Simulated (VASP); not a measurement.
# Na3SF (Pm-3m) in VASP: further runs, part 2 of 2

VASP 6.6.1. Earlier steps stand in the parts before.

## Step 4: Single point, PBE

This run uses another cell than the first one, of 17.59 Å³/atom.

Contents of INCAR:

```
SYSTEM = Na3SF
PREC = Accurate
ENCUT = 600
EDIFF = 1E-6
ISMEAR = 0
SIGMA = 0.05
LREAL = .False.
LASPH = .True.
NELM = 120
ALGO = Normal
ISIF = 2
LWAVE = .False.
LCHARG = .False.
GGA = PE
NBANDS = 25
GGA_COMPAT = .False.
```

Contents of KPOINTS:

```
Automatic mesh
0
Gamma
  4 4 4
  0 0 0
```

Contents of POSCAR:

```
Na3SF
1.0
    4.4469524995      0.0000000000      0.0000000000
    0.0000000000      4.4469524995      0.0000000000
    0.0000000000      0.0000000000      4.4469524995
S F Na
1 1 3
Direct
    0.0000000000      0.0000000000      0.0000000000
    0.5000000000      0.5000000000      0.5000000000
    0.5000000000      0.5000000000      0.0000000000
    0.5000000000      0.0000000000      0.5000000000
    0.0000000000      0.5000000000      0.5000000000
```

Potentials or basis: VASP PAW PBE potentials, release 64 (S, F, Na_pv).

Started as:

```bash
$ cat potpaw_PBE.64/S/POTCAR potpaw_PBE.64/F/POTCAR potpaw_PBE.64/Na_pv/POTCAR > POTCAR
$ mpirun -np 1 vasp_std > vasp.out
```

OUTCAR:

```text
SYSTEM = Na3SF
   PREC = Accurate
   ENCUT = 600
   EDIFF = 1E-6
   ISMEAR = 0
   LREAL = .False.
   LASPH = .True.
   NELM = 120
   ISIF = 2
   GGA = PE

 ion  position               nearest neighbor table
   1  0.000  0.000  0.000-
   2  0.500  0.500  0.500-   3 2.22   4 2.22   5 2.22   3 2.22   4 2.22   5 2.22
   3  0.500  0.500  0.000-   2 2.22   2 2.22
   4  0.500  0.000  0.500-   2 2.22   2 2.22
   5  0.000  0.500  0.500-   2 2.22   2 2.22

  LATTYP: Found a simple cubic cell.
 ALAT       =     4.4469524995

  Lattice vectors:

 A1 = (   4.4469524995,   0.0000000000,   0.0000000000)
 A2 = (   0.0000000000,   4.4469524995,   0.0000000000)
 A3 = (   0.0000000000,   0.0000000000,   4.4469524995)

Analysis of symmetry for initial positions (statically):
=====================================================================
 Subroutine PRICEL returns:
 Original cell was already a primitive cell.

 Routine SETGRP: Setting up the symmetry group for a
 simple cubic supercell.

 Subroutine GETGRP returns: Found 48 space group operations
 (whereof 48 operations were pure point group operations)
 out of a pool of 48 trial point group operations.

The static configuration has the point symmetry O_h .

Analysis of symmetry for dynamics (positions and initial velocities):
=====================================================================
 Subroutine PRICEL returns:
 Original cell was already a primitive cell.

 Routine SETGRP: Setting up the symmetry group for a
 simple cubic supercell.

 Subroutine GETGRP returns: Found 48 space group operations
 (whereof 48 operations were pure point group operations)
 out of a pool of 48 trial point group operations.

The dynamic configuration has the point symmetry O_h .

 Subroutine INISYM returns: Found 48 space group operations
 (whereof 48 operations are pure point group operations),
 and found     1 'primitive' translations

----------------------------------------------------------------------------------------

                                     Primitive cell

  volume of cell :      87.9402

  direct lattice vectors                    reciprocal lattice vectors
     4.446952500  0.000000000  0.000000000     0.224873101  0.000000000  0.000000000
     0.000000000  4.446952500  0.000000000     0.000000000  0.224873101  0.000000000
     0.000000000  0.000000000  4.446952500     0.000000000  0.000000000  0.224873101

  length of vectors
     4.446952500  4.446952500  4.446952500     0.224873101  0.224873101  0.224873101

  position of ions in fractional coordinates (direct lattice)
     0.000000000  0.000000000  0.000000000
     0.500000000  0.500000000  0.500000000
     0.500000000  0.500000000  0.000000000
     0.500000000  0.000000000  0.500000000
     0.000000000  0.500000000  0.500000000

  ion indices of the primitive-cell ions
   primitive index   ion index
                 1           1
                 2           2
                 3           3
                 4           4
                 5           5

----------------------------------------------------------------------------------------

[... 24 lines left out ...]
 Following reciprocal coordinates:
            Coordinates               Weight
  0.000000  0.000000  0.000000      1.000000
  0.250000  0.000000  0.000000      6.000000
  0.500000  0.000000  0.000000      3.000000
  0.250000  0.250000  0.000000     12.000000
  0.500000  0.250000  0.000000     12.000000
  0.500000  0.500000  0.000000      3.000000
  0.250000  0.250000  0.250000      8.000000
  0.500000  0.250000  0.250000     12.000000
  0.500000  0.500000  0.250000      6.000000
  0.500000  0.500000  0.500000      1.000000
   k-points           NKPTS =     10   k-points in BZ     NKDIM =     10   number of bands    NBANDS=     25
   number of dos      NEDOS =    301   number of ions     NIONS =      5
   total plane-waves  NPLWV =  46656
   dimension x,y,z NGX =    36 NGY =   36 NGZ =   36
   dimension x,y,z NGXF=    72 NGYF=   72 NGZF=   72
   ions per type =               1   1   3
   NGX,Y,Z   is equivalent  to a cutoff of  13.46, 13.46, 13.46 a.u.
   NGXF,Y,Z  is equivalent  to a cutoff of  26.92, 26.92, 26.92 a.u.
 SYSTEM =  Na3SF
   PREC   = accura    normal or accurate (medium, high low for compatibility)
   ISTART =      0    job   : 0-new  1-cont  2-samecut
   ICHARG =      2    charge: 1-file 2-atom 10-const
   ISPIN  =      1    spin polarized calculation?
   LNONCOLLINEAR =      F non collinear calculations
   LSORBIT =      F    spin-orbit coupling
   LASPH  =      T    aspherical Exc in radial PAW
   ENCUT  =  600.0 eV  44.10 Ry    6.64 a.u.   8.88  8.88  8.88*2*pi/ulx,y,z
   NELM   =    120;   NELMIN=  2; NELMDL= -5     # of ELM steps
   EDIFF  = 0.1E-05   stopping-criterion for ELM
   LREAL  =      F    real-space projection
   EDIFFG = 0.1E-04   stopping-criterion for IOM
   NSW    =      0    number of steps for IOM
   IBRION =     -1    ionic relax: 0-MD 1-quasi-New 2-CG
   NFREE  =      0    steps in history (QN), initial steepest desc. (CG)
   ISIF   =      2    stress and relaxation
   ISYM   =      2    0-nonsym 1-usesym 2-fastsym
   POTIM  = 0.5000    time-step for ionic-motion
   TEBEG  =    0.0;   TEEND  =   0.0 temperature during run
   PSTRESS=    0.0 pullay stress
   NELECT =      34.0000    total number of electrons
   NUPDOWN=      -1.0000    fix difference up-down
   EMIN   =  10.00;   EMAX   =-10.00  energy-range for DOS
   EFERMI =   0.00;   METHOD = LEGACY
   ISMEAR =     0;   SIGMA  =   0.05  broadening in eV -4-tet -1-fermi 0-gaus
   EFERMI_NEDOS =   21; number of points for ismear=-14 and -15
   IALGO  =     38    algorithm
   IMIX   =      4    mixing-type and parameters
     AMIX     =   0.40;   BMIX     =  1.00
     AMIX_MAG =   1.60;   BMIX_MAG =  1.00
  volume/ion in A,a.u.               =      17.59       118.69
  Fermi-wavevector in a.u.,A,eV,Ry     =   1.192629  2.253742 19.352431  1.422364
  Thomas-Fermi vector in A             =   2.328663
   LORBIT       =      0    0 simple, 1 ext, 2 COOP (PROOUT), +10 PAW based schemes
   GGA     = PE    functional components
   LHFCALC =     F    Hartree Fock is set to
   AEXX    =    0.0000 exact exchange contribution
   IVDW    =     0    specifies the selected vdW correction
   LEPSILON=     F    determine dielectric tensor
   LRPA    =     F    only Hartree local field effects (RPA)
 non-spin polarized calculation
 Gauss-broadening in eV      SIGMA  =   0.05
  energy-cutoff  :      600.00
  volume of cell :       87.94
 maximum number of plane-waves:      3016
 NGX is ok and might be reduce to    36
   NGX = 17   NGY = 17   NGZ = 17

 number of electron      34.0000002 magnetization

 Free energy of the ion-electron system (eV)
  ---------------------------------------------------
  ext. energy  EPLUGINS =         0.00000000
  ---------------------------------------------------
  free energy    TOTEN  =       -18.21161162 eV

  energy without entropy =      -18.21161162  energy(sigma->0) =      -18.21161162

 E-fermi :   1.3936     XC(G=0):  -8.6371

 val. band max:        1.1715558021   @ k =   0.5000   0.5000   0.0000
 cond. band min:       3.5389163486   @ k =   0.0000   0.0000   0.0000
 fundamental gap:      2.3673605465
 Fermi energy:         1.3935891747

 k-point     1 :       0.0000    0.0000    0.0000
  band No.  band energies     occupation
      1     -21.8858      2.00000
      2     -21.7120      2.00000
      3     -21.7120      2.00000
      4     -21.7120      2.00000
      5     -21.6203      2.00000
      6     -21.6203      2.00000
[... 269 lines left out ...]
     24      10.1517      0.00000
     25      12.8822      0.00000

------------------------ aborting loop because EDIFF is reached ----------------------------------------

  FORCE on cell =-STRESS in cart. coord.  units (eV):
  Direction    XX          YY          ZZ          XY          YZ          ZX
  --------------------------------------------------------------------------------------
  -------------------------------------------------------------------------------------
  Total        0.0664735      0.0664735      0.0664735     -0.0000000     -0.0000000      0.0000000
  in kB        1.2110763      1.2110763      1.2110763     -0.0000000     -0.0000000      0.0000000
  external PRESSURE =       1.2110763 kB  Pullay stress =       0.0000000 kB

 VOLUME and BASIS-vectors are now :
 -----------------------------------------------------------------------------
  energy-cutoff  :      600.00
  volume of cell :       87.94
      direct lattice vectors                 reciprocal lattice vectors
     4.446952500  0.000000000  0.000000000     0.224873101  0.000000000  0.000000000
     0.000000000  4.446952500  0.000000000     0.000000000  0.224873101  0.000000000
     0.000000000  0.000000000  4.446952500     0.000000000  0.000000000  0.224873101

 POSITION                                       TOTAL-FORCE (eV/Angst)
 -----------------------------------------------------------------------------------
      0.00000      0.00000      0.00000         0.000000      0.000000      0.000000
      2.22348      2.22348      2.22348         0.000000      0.000000      0.000000
      2.22348      2.22348      0.00000         0.000000      0.000000      0.000000
      2.22348      0.00000      2.22348         0.000000      0.000000      0.000000
      0.00000      2.22348      2.22348         0.000000      0.000000      0.000000
 -----------------------------------------------------------------------------------
    total drift:                                0.000000      0.000000      0.000000

  FREE ENERGIE OF THE ION-ELECTRON SYSTEM (eV)
  ---------------------------------------------------
  free  energy   TOTEN  =       -18.2116116246 eV

  energy  without entropy=      -18.2116116246  energy(sigma->0) =      -18.21161162
```

OSZICAR:

```text
N       E                     dE             d eps       ncg     rms          rms(c)
DAV:   1     0.367399251977E+03    0.36740E+03   -0.19096E+04   500   0.171E+03
DAV:   2     0.186172524338E+02   -0.34878E+03   -0.33219E+03   548   0.454E+02
DAV:   3    -0.187318840691E+02   -0.37349E+02   -0.36977E+02   622   0.148E+02
DAV:   4    -0.198476190514E+02   -0.11157E+01   -0.11137E+01   539   0.263E+01
DAV:   5    -0.198740616595E+02   -0.26443E-01   -0.26437E-01   654   0.405E+00    0.661E+00
DAV:   6    -0.182870054206E+02    0.15871E+01   -0.44740E+00   748   0.130E+01    0.302E+00
DAV:   7    -0.182260079957E+02    0.60997E-01   -0.14780E-01   624   0.266E+00    0.217E+00
DAV:   8    -0.182095584594E+02    0.16450E-01   -0.31876E-02   743   0.221E+00    0.324E-01
DAV:   9    -0.182109450525E+02   -0.13866E-02   -0.65365E-03   723   0.676E-01    0.225E-01
DAV:  10    -0.182116223725E+02   -0.67732E-03   -0.11177E-03   565   0.248E-01    0.694E-02
DAV:  11    -0.182116115176E+02    0.10855E-04   -0.44137E-05   733   0.648E-02    0.231E-02
DAV:  12    -0.182116130815E+02   -0.15639E-05   -0.22843E-05   730   0.267E-02    0.178E-02
DAV:  13    -0.182116118232E+02    0.12583E-05   -0.19141E-06   501   0.980E-03    0.581E-03
DAV:  14    -0.182116116246E+02    0.19857E-06   -0.12979E-07   350   0.337E-03
   1 F= -.18211612E+02 E0= -.18211612E+02  d E =-.360799E-11
```

stdout:

```text
POSCAR found type information on POSCAR S F Na
 POSCAR found :  3 types and       5 ions
 scaLAPACK will be used
 LDA part: xc-table for (Slater+PW92), standard interpolation
 POSCAR, INCAR and KPOINTS ok, starting setup
 FFT: planning ... GRIDC
 FFT: planning ... GRID_SOFT
 FFT: planning ... GRID
 WAVECAR not read
 entering main loop
```

Wall time 26 s (1 thread of Intel Xeon 8481C, shared host); peak memory 0.21 GiB.

What came out:

- Free energy: -18.2116 eV
- Pressure: 0.1 GPa
- Band gap on the k mesh: 2.37 eV (least direct gap 2.51 eV)

A k mesh can miss the band edges.

## Step 5: The runs side by side

| cell | gap on the mesh (eV) | pressure (GPa) |
| --- | --- | --- |
| a = 4.700 Å, 5 atoms | 1.67 | -4.1 |
| a = 4.646 Å, 5 atoms | 1.80 | -3.5 |
| a = 4.447 Å, 5 atoms | 2.37 | 0.1 |

Alike in all rows: task single point; level PBE; potentials or basis VASP PAW PBE potentials, release 64 (S, F, Na_pv); no spin polarisation; k mesh 4 × 4 × 4; cutoff (eV) 600; smearing gaussian 0.05 eV.

Caveats: the cell stands under tension (at least some runs).

Total energies depend on the potentials used, so only differences within one code and one set of settings carry meaning.
